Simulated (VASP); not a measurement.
Calculation: PBE GGA with D3 dispersion (zero damping), VASP's PBE PAW potentials (set 64) (plane waves; VASP 6.6.1).

VASP ran on this input.

**INCAR**
```
! general
SYSTEM  = YN
PREC    = Accurate
ENCUT   = 520
LREAL   = .FALSE.
LASPH   = .TRUE.
ICHARG  = 11

! electronic loop
EDIFF   = 1E-7
NELM    = 100
ALGO    = Normal
LMAXMIX = 4

! smearing
ISMEAR  = 0
SIGMA   = 0.05

! functional
GGA     = PE
IVDW    = 11

! output
LWAVE   = .FALSE.
LCHARG  = .FALSE.
LORBIT  = 11
```

**KPOINTS**
```
k-points along high-symmetry lines
15
Line-mode
Reciprocal
  0.000000   0.000000   0.000000 ! GAMMA
  0.500000   0.000000   0.500000 ! X

  0.500000   0.000000   0.500000 ! X
  0.625000   0.250000   0.625000 ! U

  0.375000   0.375000   0.750000 ! K
  0.000000   0.000000   0.000000 ! GAMMA

  0.000000   0.000000   0.000000 ! GAMMA
  0.500000   0.500000   0.500000 ! L

  0.500000   0.500000   0.500000 ! L
  0.500000   0.250000   0.750000 ! W

  0.500000   0.250000   0.750000 ! W
  0.500000   0.000000   0.500000 ! X
```

**POSCAR**
```
YN
1
    0.0000000000     2.4351069394     2.4351069394
    2.4351069394     0.0000000000     2.4351069394
    2.4351069394     2.4351069394    -0.0000000000
Y N
1 1
Direct
  0.0000000000   0.0000000000   0.0000000000
  0.5000000000   0.5000000000   0.5000000000
```

POTCAR, in this order: Y_sv N (PBE.64 set). Program: vasp_std. Read from the step before: CHGCAR.

Output of the run:

File OSZICAR:
```
       N       E                     dE             d eps       ncg     rms          rms(c)
DAV:   1     0.535271165107E+02    0.53527E+02   -0.88947E+03  2168   0.134E+03
DAV:   2    -0.123750530348E+02   -0.65902E+02   -0.60723E+02  2660   0.252E+02
DAV:   3    -0.157338966435E+02   -0.33588E+01   -0.31958E+01  3004   0.460E+01
DAV:   4    -0.158566357129E+02   -0.12274E+00   -0.12214E+00  2828   0.783E+00
DAV:   5    -0.158595844494E+02   -0.29487E-02   -0.29480E-02  2908   0.977E-01
DAV:   6    -0.158596563936E+02   -0.71944E-04   -0.71944E-04  2928   0.110E-01
DAV:   7    -0.158596570779E+02   -0.68427E-06   -0.68422E-06  2752   0.110E-02
DAV:   8    -0.158596570967E+02   -0.18809E-07   -0.18956E-07  1968   0.133E-03
   1 F= -.16340139E+02 E0= -.16340041E+02  d E =-.196519E-03
```

### OUTCAR
```
 val. band max:        4.2228548721   @ k =   0.0000   0.0000   0.0000

 cond. band min:       4.3913069525   @ k =   0.5000   0.0000   0.5000



 k-point     1 :       0.0000    0.0000    0.0000
  band No.  band energies     occupation
      1     -36.5591      2.00000
      2     -16.1925      2.00000
      3     -16.1925      2.00000
      4     -16.1925      2.00000
      5      -8.7205      2.00000
      6       4.2229      1.99005
      7       4.2229      1.99005
      8       4.2229      1.99005
      9       7.3815      0.00000
     10       7.3815      0.00000
     11       7.3815      0.00000
     12       8.4824      0.00000

 k-point     2 :       0.0357    0.0000    0.0357
  band No.  band energies     occupation
      1     -36.5571      2.00000
      2     -16.2098      2.00000
      3     -16.1968      2.00000
      4     -16.1968      2.00000
      5      -8.6890      2.00000
      6       4.0380      2.00000
      7       4.1922      1.99943
      8       4.1922      1.99943
      9       7.3176      0.00000
     10       7.4673      0.00000
     11       7.4673      0.00000
     12       8.5747      0.00000

 k-point     3 :       0.0714    0.0000    0.0714
  band No.  band energies     occupation
      1     -36.5510      2.00000
      2     -16.2597      2.00000
      3     -16.2095      2.00000
      4     -16.2095      2.00000
      5      -8.5995      2.00000
      6       3.5837      2.00000
      7       4.1119      2.00000
      8       4.1119      2.00000
      9       7.1381      0.00000
     10       7.7107      0.00000
     11       7.7107      0.00000
     12       8.7440      0.00000

 k-point     4 :       0.1071    0.0000    0.1071
  band No.  band energies     occupation
      1     -36.5411      2.00000
      2     -16.3361      2.00000
      3     -16.2299      2.00000
      4     -16.2299      2.00000
      5      -8.4662      2.00000
      6       3.0301      2.00000
      7       4.0079      2.00000
...
```

The density is held fixed in this step, so its total energy and stress have no physical meaning.

The compound is YN in the rock salt structure. It was relaxed first.
